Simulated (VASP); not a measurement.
OSZICAR of a VASP run on W₁₆S:

**OSZICAR**
```
       N       E                     dE             d eps       ncg     rms          rms(c)
DAV:   1    -0.203977239634E+03   -0.20398E+03   -0.21343E-03  3768   0.143E-01    0.835E-02
DAV:   2    -0.204018686087E+03   -0.41446E-01   -0.21225E-01  3856   0.147E+00    0.766E-01
DAV:   3    -0.203976371690E+03    0.42314E-01   -0.14985E-01  3832   0.133E+00    0.739E-02
DAV:   4    -0.203976738932E+03   -0.36724E-03   -0.36971E-03  3016   0.173E-01    0.116E-02
DAV:   5    -0.203976759342E+03   -0.20410E-04   -0.25930E-04  3224   0.407E-02    0.937E-03
DAV:   6    -0.203976759965E+03   -0.62274E-06   -0.31799E-05  2800   0.185E-02    0.434E-03
DAV:   7    -0.203976760014E+03   -0.48652E-07   -0.31499E-06  1640   0.519E-03
   1 F= -.20397676E+03 E0= -.20397539E+03  d E =-.409916E-02
```

Problem. Which electronic solver shows in the log?

Solution. It is blocked Davidson (ALGO = Normal, or the opening steps of other solvers). The INCAR had ALGO = Normal.

Problem. Can the final energy be trusted as converged?

Solution. Self-consistency was reached. It stopped with EDIFF = 1E-6, NELM = 100 (PBE GGA, plane waves, VASP's PBE PAW potentials (set 64)). This was a single-point run at fixed geometry, and forces of up to 0.14 eV/Å remain, so the energy is converged for this geometry but is not that of a fully relaxed structure.

The cell is a thin slab with vacuum, built from W (bcc): (110) face, S adsorbed.
